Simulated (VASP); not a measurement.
Calculation: PBE GGA, VASP's PBE PAW potentials (set 64) (plane waves; VASP 6.6.1).

The input files of a VASP run:

File POSCAR:
```
CuZn
1.0
  2.9426450000   0.0000000000   0.0000000000
  0.0000000000   3.0217000000   0.0000000000
  0.0000000000   0.0000000000   2.8630930000
Zn Cu
1 1
Cartesian
  1.4713225000   1.5108500000   1.4315465000
  0.0830090728   0.0000000000   0.0000000000
```

**INCAR**
```
SYSTEM = CuZn
PREC = Accurate
ENCUT = 400
EDIFF = 1E-6
NELM = 100
ALGO = Normal
LREAL = .FALSE.
LASPH = .TRUE.
ISMEAR = 1
SIGMA = 0.1
GGA = PE
LMAXMIX = 4
LWAVE = .FALSE.
LCHARG = .FALSE.
ISIF = 2
```

**KPOINTS**
```
Regular mesh
0
gamma
11 11 11
```

POTCAR, in this order: Zn Cu (PBE.64 set). Program: vasp_std.

Output

File OSZICAR:
```
       N       E                     dE             d eps       ncg     rms          rms(c)
DAV:   1     0.999910675241E+02    0.99991E+02   -0.98300E+03  6792   0.213E+03
DAV:   2    -0.343382722924E+01   -0.10342E+03   -0.10076E+03  6515   0.305E+02
DAV:   3    -0.605761003107E+01   -0.26238E+01   -0.26169E+01  8133   0.661E+01
DAV:   4    -0.607382663099E+01   -0.16217E-01   -0.16216E-01  7453   0.454E+00
DAV:   5    -0.607405888324E+01   -0.23225E-03   -0.23225E-03  8573   0.582E-01    0.956E+00
DAV:   6    -0.590584984074E+01    0.16821E+00   -0.17037E+01  6865   0.108E+02    0.599E+00
DAV:   7    -0.499429804062E+01    0.91155E+00   -0.38359E+00  6805   0.104E+02    0.229E+00
DAV:   8    -0.499725121464E+01   -0.29532E-02   -0.18700E-01  8637   0.603E+00    0.129E+00
DAV:   9    -0.498765065724E+01    0.96006E-02   -0.20342E-02  8005   0.370E+00    0.563E-02
DAV:  10    -0.498765773748E+01   -0.70802E-05   -0.46889E-04  7397   0.275E-01    0.274E-02
DAV:  11    -0.498766042263E+01   -0.26851E-05   -0.10876E-05  9213   0.450E-02    0.119E-02
DAV:  12    -0.498765958264E+01    0.83999E-06   -0.48634E-07  4206   0.207E-02
   1 F= -.49876596E+01 E0= -.49876554E+01  d E =-.124175E-04
```

OUTCAR:
```
------------------------ aborting loop because EDIFF is reached ----------------------------------------
  FORCE on cell =-STRESS in cart. coord.  units (eV):
  Direction    XX          YY          ZZ          XY          YZ          ZX
  --------------------------------------------------------------------------------------
  Total        0.4673496      0.2179447      0.6262875      0.0000000      0.0000000      0.0000000
  in kB       29.4122169     13.7161473     39.4148315      0.0000000      0.0000000      0.0000000
  external PRESSURE =      27.5143986 kB  Pullay stress =       0.0000000 kB
  volume of cell :       25.46
      direct lattice vectors                 reciprocal lattice vectors
     2.942645000  0.000000000  0.000000000     0.339830323  0.000000000  0.000000000
     0.000000000  3.021700000  0.000000000     0.000000000  0.330939537  0.000000000
     0.000000000  0.000000000  2.863093000     0.000000000  0.000000000  0.349272622
 POSITION                                       TOTAL-FORCE (eV/Angst)
 -----------------------------------------------------------------------------------
      1.47132      1.51085      1.43155         0.403951      0.000000      0.000000
      0.08301      0.00000      0.00000        -0.403951      0.000000      0.000000
 -----------------------------------------------------------------------------------
    total drift:                                0.000998      0.000000      0.000022
  FREE ENERGIE OF THE ION-ELECTRON SYSTEM (eV)
  ---------------------------------------------------
  free  energy   TOTEN  =        -4.9876595826 eV

  energy  without entropy=       -4.9876471651  energy(sigma->0) =       -4.98765544
```
(Selected blocks of OUTCAR.)

### OUTCAR
```
 val. band max:        5.5403466532   @ k =   0.3636   0.3636   0.4545

 cond. band min:       5.5931449121   @ k =   0.4545   0.2727   0.4545


 Fermi energy:         5.5629251583

 k-point     1 :       0.0000    0.0000    0.0000
  band No.  band energies     occupation
      1      -4.7932      2.00000
      2      -2.3055      2.00000
      3      -2.2798      2.00000
      4      -1.6210      2.00000
      5      -1.5871      2.00000
      6      -1.5494      2.00000
      7       1.9387      2.00000
      8       2.0036      2.00000
      9       2.7981      2.00000
     10       2.8309      2.00000
     11       2.8598      2.00000
     12      10.8973      0.00000
     13      11.8430      0.00000
     14      12.7988      0.00000
     15      16.1755      0.00000

 k-point     2 :       0.0909    0.0000    0.0000
  band No.  band energies     occupation
      1      -4.6437      2.00000
      2      -2.2863      2.00000
      3      -2.2494      2.00000
      4      -1.6348      2.00000
      5      -1.5806      2.00000
      6      -1.5621      2.00000
      7       1.9388      2.00000
      8       2.0088      2.00000
      9       2.7413      2.00000
     10       2.8167      2.00000
     11       2.8253      2.00000
     12      10.5047      0.00000
     13      11.1315      0.00000
     14      13.0197      0.00000
     15      16.2655      0.00000

 k-point     3 :       0.1818    0.0000    0.0000
  band No.  band energies     occupation
      1      -4.2041      2.00000
      2      -2.2378      2.00000
      3      -2.1580      2.00000
      4      -1.6717      2.00000
      5      -1.5959      2.00000
      6      -1.5633      2.00000
      7       1.9247      2.00000
      8       2.0221      2.00000
      9       2.5976      2.00000
     10       2.7055      2.00000
     11       2.8101      2.00000
     12       8.2113      0.00000
     13      11.8054      0.00000
     14      13.6619      0.00000
     15      16.5004      0.00000
...
```

The compound is CuZn in the CsCl type structure. The cell was not relaxed at this level, atoms are displaced from their ideal sites. The electron count is odd and the run is not spin-polarised, which forces a metal.
